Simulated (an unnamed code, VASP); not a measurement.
**Zr4F (F/Zr(0001)) in two plane-wave programs**

One calculation is typed for both programs; each brings its own data sets and cutoff. How far apart do they land? The cell is taken from a series of runs on this material, whose earlier steps may have relaxed, scaled, displaced or heated it; both programs get it as it stands.

Method: plane waves, with VASP 6.6.1 beside it; single point at PBE, in the unnamed code.

### Step 1. Starting point

The cell holds 5 atoms: 4 Zr and 1 F. Its edges and angles: a = 3.230 Å, b = 3.230 Å, c = 27.179 Å, α = 90.0°, β = 90.0°, γ = 60.0°. Vacuum lies along c.

### Step 2. The unnamed code: relaxation, PBE

The unnamed code runs on its default PAW (the set named soft_2) files.

This run makes the geometry at which the two programs are then compared.

File input.yaml:

```yaml
crystal:
  lattice:
    - [3.23, 0.0, 0.0]
    - [1.615, 2.7972620542, 0.0]
    - [0.0, 0.0, 27.1787878942]
  atoms:
    - { symbol: Zr, position: [0.6666666667, 0.6666666667, 0.3311405952] }
    - { symbol: Zr, position: [0.0, 0.0, 0.42579879] }
    - { symbol: Zr, position: [0.6666666667, 0.6666666667, 0.5241204666] }
    - { symbol: Zr, position: [0.0, 0.0, 0.6138836777] }
    - { symbol: F, position: [0.3333333333, 0.3333333333, 0.6688594048] }
kpoints:
  mp_grid: { grid: [12, 12, 1] }
hamiltonian:
  xc: pbe
scf:
  occupations: { method: fermi_dirac, width: 0.1 }
  convergence: { dr2_threshold: 1.0e-08 }
efield:
  axis: 3
  dipole_correction: true
  ramp_position: 0.97
  ramp_width: 0.06
relax:
  f_tol: 0.02
  max_steps: 60
  constraints: [{ sites: [0, 1] }]
output:
  write_potential: true
  write_density: true
  volumetric_format: npy
```

Run with:

```
$ dft run input.yaml --threads 4 --pin off --max-ram 16384MiB --backend cpu --events-out ev --progress --plain --runs-dir out
```

Numbers of over 12 decimals in the logs are rounded to 6 here.

Log:

```text
Engine: dft, aarch64-unknown-linux-gnu
Pseudopotentials: kind: paw
Pseudopotential: Zr, paw, valence charge 12, recommended cutoff 420 eV (normal), Zr.paw
Pseudopotential: F, paw, valence charge 7, recommended cutoff 420 eV (normal), F.paw
Functional definition: PBE
  parameter kappa = 0.804
  parameter beta = 0.066725
  exchange = pbe_x(kappa = kappa, mu = beta*pi^2/3)
  correlation = pbe_c(beta = beta)
Crystal: 5 atoms, lattice volume = 245.565 Å³
Basis set: ecut = 420 eV, 4879 PW (Γ), exchange–correlation on 48×48×384 points (8 copies of the dense FFT grid, shifted against one another)
Bands: 33, of which v1, the nominal top of the filled ones, is band 28 counted from 1 (27 counted from 0)
Symmetry: 6 space group operations
Space group: P3m1 (ITA 156), of the structure as read, at distance tolerance 6.3e-5 Å
k-points: 19 of 144 (time reversal used)
Non-local potential: Zr, projectors of the file, l = 0: 3, l = 1: 2, l = 2: 2, l = 3: 2
Non-local potential: F, projectors of the file, l = 0: 2, l = 1: 2, l = 2: 1
PAW form: soft (Blöchl's): semilocal exchange-correlation on the pseudo side does not see the compensation charge
PAW one-centre angular grid: Zr, 590 points (default); XC on 64 Gauss nodes
PAW one-centre angular grid: F, 110 points (default); XC on 64 Gauss nodes
Initial density: superposition of atomic densities (neutral atoms: chi_scale 0, normalization atom), corrected by the library's trained network
Initial wavefunctions: pseudopotential atomic-orbital guess
Functional: x = pbe(κ = 0.804, μ = 0.219515), c = pbe(β = 0.066725)
SCF iter   1: F=—  HF=-17544.391846 eV  |F-HF|=—  |Δ(HF+E_count)|=         —  Δρ=5.80e-3  dr2=2.18e0  ethr=1.77e-3  p=-0.032 e·Å  D=-2.37e-2 V/Å  ΔV_dip=0.64 eV  dr2_dipole=7.19e-1  V_vac-E_F(+/−)=4.67/4.03 eV  ⟨swp⟩=7.0  Hψ=2811  notcnv=0
efield: sawtooth ramp at fractional position 0.9700 (set: `efield.ramp_position`, or a place that a band, a saddle search or an elastic batch's reference lends), width 0.0600; the density the first Hamiltonian is built on has a dipole p = -0.032 e·Å; the dipole correction subtracts the counter field D = -2.37e-2 V/Å, which shifts the + side's vacuum level by +0.64 eV against the − side's; the planar-averaged density in the ramp window peaks in size at 2.5e-5 e/Å³
preconditioner: auto → LDOS  [metal: Δε(μ)=0.046 eV  Ē_g=3.694 eV  σ=0.100 eV  W_gap=0.11  n_scr=18 (ndim 8)  ℏωp=10.9 eV  f_vac=0.538  D(μ)=5.24/eV (n_scr^D=16)  β→1.0]
SCF iter   2: F=—  HF=-17544.340158 eV  |F-HF|=—  |Δ(HF+E_count)|=   5.17e-2  Δρ=1.81e-3  dr2=3.13e-2  ethr=1.77e-3  p=-0.056 e·Å  D=-4.11e-2 V/Å  ΔV_dip=1.12 eV  dr2_dipole=2.58e-3  V_vac-E_F(+/−)=5.26/4.14 eV  ⟨swp⟩=1.4  Hψ=790  notcnv=0
SCF iter   3: F=—  HF=-17544.340311 eV  |F-HF|=—  |Δ(HF+E_count)|=   1.53e-4  Δρ=8.55e-4  dr2=6.71e-3  ethr=5.68e-5  p=-0.055 e·Å  D=-4.07e-2 V/Å  ΔV_dip=1.10 eV  dr2_dipole=1.04e-4  V_vac-E_F(+/−)=5.28/4.18 eV  ⟨swp⟩=2.4  Hψ=974  notcnv=0
SCF iter   4: F=—  HF=-17544.340051 eV  |F-HF|=—  |Δ(HF+E_count)|=   2.60e-4  Δρ=5.23e-4  dr2=7.46e-4  ethr=1.22e-5  p=-0.054 e·Å  D=-3.99e-2 V/Å  ΔV_dip=1.08 eV  dr2_dipole=2.79e-6  V_vac-E_F(+/−)=5.26/4.17 eV  ⟨swp⟩=2.1  Hψ=853  notcnv=0
SCF iter   5: F=—  HF=-17544.339968 eV  |F-HF|=—  |Δ(HF+E_count)|=   8.32e-5  Δρ=2.19e-4  dr2=9.23e-5  ethr=1.36e-6  p=-0.055 e·Å  D=-4.03e-2 V/Å  ΔV_dip=1.10 eV  dr2_dipole=7.59e-6  V_vac-E_F(+/−)=5.27/4.17 eV  ⟨swp⟩=2.3  Hψ=858  notcnv=0
SCF iter   6: F=—  HF=-17544.339969 eV  |F-HF|=—  |Δ(HF+E_count)|=   8.15e-7  Δρ=3.97e-5  dr2=5.69e-6  ethr=1.68e-7  p=-0.054 e·Å  D=-4.01e-2 V/Å  ΔV_dip=1.09 eV  dr2_dipole=4.05e-7  V_vac-E_F(+/−)=5.27/4.18 eV  ⟨swp⟩=2.4  Hψ=969  notcnv=0
SCF iter   7: F=—  HF=-17544.339963 eV  |F-HF|=—  |Δ(HF+E_count)|=   5.55e-6  Δρ=1.37e-5  dr2=4.32e-7  ethr=1.04e-8  p=-0.054 e·Å  D=-4.00e-2 V/Å  ΔV_dip=1.09 eV  dr2_dipole=4.80e-9  V_vac-E_F(+/−)=5.26/4.18 eV  ⟨swp⟩=2.1  Hψ=843  notcnv=0
SCF iter   8: F=—  HF=-17544.339964 eV  |F-HF|=—  |Δ(HF+E_count)|=   1.00e-6  Δρ=4.28e-6  dr2=7.78e-8  ethr=7.85e-10  p=-0.054 e·Å  D=-4.00e-2 V/Å  ΔV_dip=1.09 eV  dr2_dipole=2.68e-9  V_vac-E_F(+/−)=5.26/4.18 eV  ⟨swp⟩=2.5  Hψ=1133  notcnv=0
SCF iter   9: F=-17544.339964 eV  HF=-17544.339964 eV  |F-HF|=3.49e-8  |Δ(HF+E_count)|=   1.55e-7  Δρ=1.33e-6  dr2=7.22e-9  ethr=1.82e-11  p=-0.054 e·Å  D=-4.00e-2 V/Å  ΔV_dip=1.09 eV  dr2_dipole=7.12e-10  V_vac-E_F(+/−)=5.26/4.18 eV  ⟨swp⟩=7.6  Hψ=4785  notcnv=0
SCF 1 converged in 9 iterations: F = -17544.339964 eV  dr2 = 7.22e-9
  greatest PAW one-centre occupation: 0.996 electrons in one spin orbital (limit 2), on the Zr atom at site 0 (counted from 0), in its partial waves of l = 0
relax step   1: F+E_penalty+E_count = -17544.33996436 eV  Δ(F+E_penalty+E_count) = +0.000e0 eV  max|allowed force component| = 1.712e0 eV/Å  Δτ_max = 0.0000 Å  (9 SCF iters, accepted)
[...]
relax step   3: F+E_penalty+E_count = -17544.46601090 eV  Δ(F+E_penalty+E_count) = -1.002e-1 eV  max|allowed force component| = 1.721e-1 eV/Å  Δτ_max = 0.1393 Å  (9 SCF iters, accepted)
[...]
relax step   4: F+E_penalty+E_count = -17544.46780309 eV  Δ(F+E_penalty+E_count) = -1.792e-3 eV  max|allowed force component| = 9.290e-3 eV/Å  Δτ_max = 0.0281 Å  (7 SCF iters, accepted)
NSCF: frozen V_eff on 19 k-points
the band table was solved once a step of the walk had ended and its energy, with any forces and stress, was formed, with the checks that follow a solve (2785 applications of the Hamiltonian). They found nothing against the state; the energy, forces and stress were not computed again (output.eigenvalues in the input reference)
SCF converged after 7 iterations
Free energy (F): -17544.467803 eV
Harris-Foulkes:  -17544.467803 eV  (|F-HF|=8.81e-9)
Internal energy: -17544.289776 eV  (E = F + TS)
E sigma→0 (E₀):  -17544.378789 eV
Entropy (-TS):   -0.178027 eV (-35.605 meV/atom)
Fermi energy:    3.198909 eV
Dipole field:    D = 0.003613 V/Å  (p = 0.004903 e·Å, saw-weighted, corrected)
Work function:   Φ+ = 4.0824 eV   Φ− = 4.1806 eV
Levels:          The Fermi level and band energies are counted from a zero that moves with the ramp; work functions are not
--- Per-component energies (eV) ---
  E_band       = -978.154950
  E_kinetic    = 1534.073077
  E_local      = -50650.276426  (includes V_loc(G=0)·N_el)
  E_nonlocal   = 395.052445
  E_hartree    = 24496.722617
  E_xc         = -724.069544
  E_vxc        = -862.766520  (∫ρ·V_xc dr)
  E_paw        = -12016.593916  (= ΣΔE_a)
  E_vpaw       = -387.697013  (= ΣTr[D̂ρ^β])
  E_aug_tail   = 0.002152  (compensation charges beyond the density's cutoff)
  E_efield     = 0.000009  (sawtooth field / dipole correction)
  E_vefield    = 0.009185  (∫n·V_field dr)
  E_ewald      = 19420.799809
  E_smearing   = -0.178027  (= −TS)
  E_closure    = -0.000000  (closes the sum)
  Σ components = -17544.467803   (vs F -17544.467803, Δ=0.00e0)
--- Forces (eV/Å), atoms counted from 1 ---
  atom   1  Zr     0.00000000    -0.00000000     0.45979214
  atom   2  Zr    -0.00000000     0.00000000    -0.46033594
  atom   3  Zr    -0.00000000    -0.00000000     0.00204428
  atom   4  Zr     0.00000000    -0.00000000    -0.00929032
  atom   5  F     -0.00000000    -0.00000000     0.00779826
  max |Σ_I F_I| component: 8.42e-6 eV/Å
--- Band table (eV; the first three rows and the last of 19) ---
  k-point 0: bands = [... 24 lower, 3.0764, 3.5716, 3.8435, 4.0005, 4.0005, 4.0771, 4.0771, 4.1443, ... 1 higher]
  k-point 1: bands = [... 24 lower, 2.9791, 3.4613, 3.5796, 3.7575, 3.8777, 4.1251, 4.2243, 4.2449, ... 1 higher]
  k-point 2: bands = [... 24 lower, 2.6019, 3.0368, 3.1479, 3.3804, 3.6383, 4.0450, 4.2972, 4.4311, ... 1 higher]
  k-point 18: bands = [... 24 lower, 2.1579, 2.4460, 2.4909, 3.1286, 3.2540, 3.3358, 3.4753, 4.7036, ... 1 higher]
--- Relaxed structure (4 steps of the walk, 4 accepted, 0 SCFs on fresh bases) ---
  F+E_penalty+E_count = -17544.46780309 eV   max|allowed force component| = 9.290e-3 eV/Å
  atoms:
    - { symbol: Zr, position: [0.666667, 0.666667, 0.331141] }
    - { symbol: Zr, position: [-1.850371707762447e-17, -1.850371707762447e-17, 0.425799] }
    - { symbol: Zr, position: [0.666667, 0.666667, 0.523786] }
    - { symbol: Zr, position: [-1.5881031075010884e-17, -1.850371707762441e-17, 0.615568] }
    - { symbol: F, position: [0.333333, 0.333333, 0.664447] }
```

Elapsed: 15 s, on 4 threads of Arm Neoverse V1, shared host; peak memory 0.57 GiB.

### Step 3. VASP: single point, PBE

The same cell, functional, mesh and smearing now go to VASP, with its own data sets and cutoff.

Lines of VASP's logs that name or quote its potential files are left out.

File INCAR:

```
SYSTEM = Zr4F
PREC = Accurate
ENCUT = 520
EDIFF = 1E-06
NELM = 120
ISMEAR = -1
SIGMA = 0.1
LREAL = .FALSE.
ALGO = Normal
GGA = PE
NBANDS = 34
LASPH = .TRUE.
LORBIT = 11
LWAVE = .FALSE.
LCHARG = .FALSE.
ISIF = 2
LDIPOL = .TRUE.
IDIPOL = 3
DIPOL = 0.5 0.5 0.516
LVHAR = .TRUE.
GGA_COMPAT = .FALSE.
NELMDL = -8
KPAR = 4
```

File POSCAR:

```
Zr4F
1.0
    3.2300000000      0.0000000000      0.0000000000
    1.6150000000      2.7972620542      0.0000000000
    0.0000000000      0.0000000000     27.1787878942
Zr F
4 1
Direct
    0.6666666103      0.6666667793      0.3311405952
    0.9999999437      0.0000001127      0.4257987900
    0.6666666103      0.6666667793      0.5241204669
    0.9999999437      0.0000001127      0.6138836678
    0.3333332770      0.3333334460      0.6688594087
```

File KPOINTS:

```
Automatic mesh
0
Gamma
12 12 1
0 0 0
```

Potentials, in the order of the species: Zr_sv and F (PBE family, release 64).

Run with:

```
$ mpirun -np 4 vasp_std
```

Log:

```text
[banner, memory and clock lines left out]
running    4 mpi-ranks, on    1 nodes
 distrk:  each k-point on    1 cores,    4 groups
 distr:  one band on    1 cores,    1 groups

 POSCAR found type information on POSCAR ZrF
 POSCAR found :  2 types and       5 ions
 LDA part: xc-table for (Slater+PW92), standard interpolation
 POSCAR, INCAR and KPOINTS ok, starting setup
 FFT: planning ... GRIDC
 FFT: planning ... GRID_SOFT
 FFT: planning ... GRID
 WAVECAR not read
 entering main loop
       N       E                     dE             d eps       ncg     rms          rms(c)
DAV:   1     0.583304139120E+03    0.58330E+03   -0.28475E+04  1516   0.142E+03
DAV:   2     0.143509990707E+02   -0.56895E+03   -0.56075E+03  1566   0.425E+02
DAV:   3    -0.362847087435E+02   -0.50636E+02   -0.49862E+02  1908   0.983E+01
DAV:   4    -0.424654847820E+02   -0.61808E+01   -0.61449E+01  2176   0.304E+01
DAV:   5    -0.428169906085E+02   -0.35151E+00   -0.35114E+00  1896   0.621E+00
DAV:   6    -0.428252008853E+02   -0.82103E-02   -0.82045E-02  2008   0.107E+00
DAV:   7    -0.428256324289E+02   -0.43154E-03   -0.43121E-03  1816   0.189E-01
DAV:   8    -0.428256477517E+02   -0.15323E-04   -0.15294E-04  1736   0.344E-02    0.209E+01
DAV:   9    -0.627054916580E+02   -0.19880E+02   -0.21977E+02  1968   0.391E+01    0.198E+01
DAV:  10    -0.786140572372E+02   -0.15909E+02   -0.94965E+02  1940   0.364E+01    0.221E+01
DAV:  11    -0.472104364962E+02    0.31404E+02   -0.25501E+02  1866   0.303E+01    0.121E+01
DAV:  12    -0.405716733108E+02    0.66388E+01   -0.38038E+01  1854   0.148E+01    0.724E+00
DAV:  13    -0.398422966607E+02    0.72938E+00   -0.53362E+00  1808   0.592E+00    0.477E+00
DAV:  14    -0.396613860252E+02    0.18091E+00   -0.80279E-01  1952   0.335E+00    0.364E+00
[...]
DAV:  26    -0.393232229348E+02   -0.54414E-04   -0.92657E-06  1320   0.949E-03    0.265E-03
DAV:  27    -0.393232417513E+02   -0.18817E-04   -0.20374E-06  1008   0.530E-03    0.198E-03
DAV:  28    -0.393232489721E+02   -0.72208E-05   -0.18766E-06   904   0.441E-03    0.896E-04
DAV:  29    -0.393232513410E+02   -0.23689E-05   -0.28456E-07   858   0.172E-03    0.108E-03
DAV:  30    -0.393232534298E+02   -0.20888E-05   -0.24138E-07   844   0.180E-03    0.869E-04
DAV:  31    -0.393232544787E+02   -0.10489E-05   -0.95327E-08   818   0.107E-03    0.701E-04
DAV:  32    -0.393232560900E+02   -0.16113E-05   -0.17056E-07   808   0.111E-03    0.411E-04
DAV:  33    -0.393232565880E+02   -0.49800E-06   -0.59874E-08   770   0.706E-04
   1 F= -.39323257E+02 E0= -.39235929E+02  d E =-.174655E+00
```

From OUTCAR (step 3):

```text
ion  position               nearest neighbor table
   1  0.667  0.667  0.331-   2 3.18   2 3.18   2 3.18
   2  1.000  0.000  0.426-   1 3.18   1 3.18   1 3.18   3 3.26   3 3.26   3 3.26
   3  0.667  0.667  0.524-   4 3.07   4 3.07   4 3.07   2 3.26   2 3.26   2 3.26
   4  1.000  0.000  0.614-   5 2.39   5 2.39   5 2.39   3 3.07   3 3.07   3 3.07
   5  0.333  0.333  0.669-   4 2.39   4 2.39   4 2.39

  LATTYP: Found a hexagonal cell.
 ALAT       =     3.2300000000
 C/A-ratio  =     8.4144854162

 Subroutine GETGRP returns: Found  6 space group operations
 (whereof  6 operations were pure point group operations)

The static configuration has the point symmetry C_3v.

 Found     19 irreducible k-points:

   k-points           NKPTS =     19   k-points in BZ     NKDIM =     19   number of bands    NBANDS=     34

   dimension x,y,z NGX =    24 NGY =   24 NGZ =  210
   dimension x,y,z NGXF=    48 NGYF=   48 NGZF=  420

   ENCUT  =  520.0 eV  38.22 Ry    6.18 a.u.   6.01  6.01 50.53*2*pi/ulx,y,z

   NELECT =      55.0000    total number of electrons

 k-points in reciprocal lattice and weights: Automatic mesh
   0.00000000  0.00000000  0.00000000       0.007
   0.08333333  0.00000000  0.00000000       0.042
   0.16666667  0.00000000  0.00000000       0.042
   0.25000000  0.00000000  0.00000000       0.042
   0.33333333  0.00000000  0.00000000       0.042
   0.41666667  0.00000000  0.00000000       0.042
   0.50000000  0.00000000  0.00000000       0.021
   0.16666667  0.08333333  0.00000000       0.042
   0.25000000  0.08333333  0.00000000       0.083
[...]
-0.41666667  0.25000000  0.00000000       0.083
  -0.33333333  0.33333333  0.00000000       0.014

 dipolmoment           0.000000      0.000000      0.055710 electrons x Angstroem

 average (electrostatic) potential at core
       1 -83.1471       2 -82.7948       3 -82.6914       4 -83.5077       5 -80.1665

 E-fermi :   0.7783

 k-point     1 :       0.0000    0.0000    0.0000
  band No.  band energies     occupation
    ...
     21      -4.3347      2.00000
     22      -3.3071      2.00000
     23      -2.3763      2.00000
     24      -1.4887      2.00000
     25       0.6457      1.58027
     26       1.1569      0.04436
     27       1.4102      0.00360
     28       1.5162      0.00125
     29       1.5162      0.00125
     30       1.6449      0.00034
    ...

 k-point     2 :       0.0833    0.0000    0.0000
  band No.  band energies     occupation
    ...
     21      -4.1479      2.00000
     22      -3.1287      2.00000
     23      -2.1901      2.00000
     24      -1.3732      2.00000
     25       0.5439      1.82481
     26       1.0321      0.14635
     27       1.1524      0.04636
     28       1.3198      0.00885
     29       1.4249      0.00310
     30       1.6446      0.00035
    ...

 k-point     3 :       0.1667    0.0000    0.0000
  band No.  band energies     occupation
    ...
     23      -1.7057      2.00000
     24      -1.0928      2.00000
     25       0.1581      1.99596
     26       0.6085      1.69053
     27       0.6932      1.40139
     28       0.9612      0.27661
     29       1.2089      0.02659
     30       1.6224      0.00043
     31       1.8722      0.00004
     32       1.9527      0.00002
    ...

  Total       -1.4383461     -1.4383461     -2.5739325      0.0000000     -0.0000000     -0.0000000
  in kB       -9.3844368     -9.3844368    -16.7935295      0.0000000     -0.0000000     -0.0000000
  external PRESSURE =     -11.8541344 kB  Pullay stress =       0.0000000 kB

  energy-cutoff  :      520.00
  volume of cell :      245.56
      direct lattice vectors                 reciprocal lattice vectors
     3.230000000  0.000000000  0.000000000     0.309597523 -0.178746213  0.000000000
     1.615000000  2.797262054  0.000000000     0.000000000  0.357492427  0.000000000
     0.000000000  0.000000000 27.178787894     0.000000000  0.000000000  0.036793399

 POSITION                                       TOTAL-FORCE (eV/Angst)
 -----------------------------------------------------------------------------------
      3.23000      1.86484      9.00000        -0.000000      0.000000      0.465088
      3.23000      0.00000     11.57269         0.000000      0.000000     -0.464842
      3.23000      1.86484     14.24496         0.000000      0.000000     -0.314546
      3.23000      0.00000     16.68461        -0.000000      0.000000      1.696538
      1.61500      0.93242     18.17879         0.000000     -0.000000     -1.382238
 -----------------------------------------------------------------------------------
    total drift:                                0.000000     -0.002814      0.000189

  FREE ENERGIE OF THE ION-ELECTRON SYSTEM (eV)
  ---------------------------------------------------
  free  energy   TOTEN  =       -39.3232565880 eV

  energy  without entropy=      -39.1486019628  energy(sigma->0) =      -39.23592928

 vacuum level on the upper side and lower side of the slab         6.070         4.956

 total charge
# of ion       s       p       d       tot
------------------------------------------
    1        2.237   5.931   1.606   9.775
    2        2.229   5.958   1.613   9.800
    3        2.234   5.969   1.620   9.823
    4        2.195   5.978   1.532   9.706
    5        1.739   4.310   0.000   6.049
--------------------------------------------------
tot         10.635  28.147   6.371  45.153

[... 3 further parts left out ...]
```

### Step 4. Comparison

Known differences besides the potentials themselves: the cutoff is 420 eV in the unnamed code and 520 eV in VASP. Total energies have different zeros and are not compared.

Forces (eV/Å; atoms numbered as in POSCAR):

| atom | unnamed code x, y, z | VASP x, y, z |
| --- | --- | --- |
| Zr1 | 0.000, 0.000, 0.467 | 0.000, 0.000, 0.465 |
| Zr2 | 0.000, 0.000, -0.463 | 0.000, 0.000, -0.465 |
| Zr3 | 0.000, 0.000, -0.315 | 0.000, 0.000, -0.315 |
| Zr4 | 0.000, 0.000, 1.712 | 0.000, 0.000, 1.697 |
| F5 | 0.000, 0.000, -1.401 | 0.000, 0.000, -1.382 |

The forces differ by 6.3 meV/Å r.m.s., which is 1.1 % of the r.m.s. force of 0.60 eV/Å (both taken over all components).

[end of part 1 of 2]

[Lines on the potential files, build, host, timing and source positions are cut from VASP's logs without a mark.]

[Logs are printed without paths, hosts, clocks, repeated set-up lines and the standing remarks that a program may print on its own settings, such as how far it seeks lower states.]

[Hosts, paths, dates, database ids (printed as entryN), source tags and the programs' standing remarks are cut or masked in the printed files.]
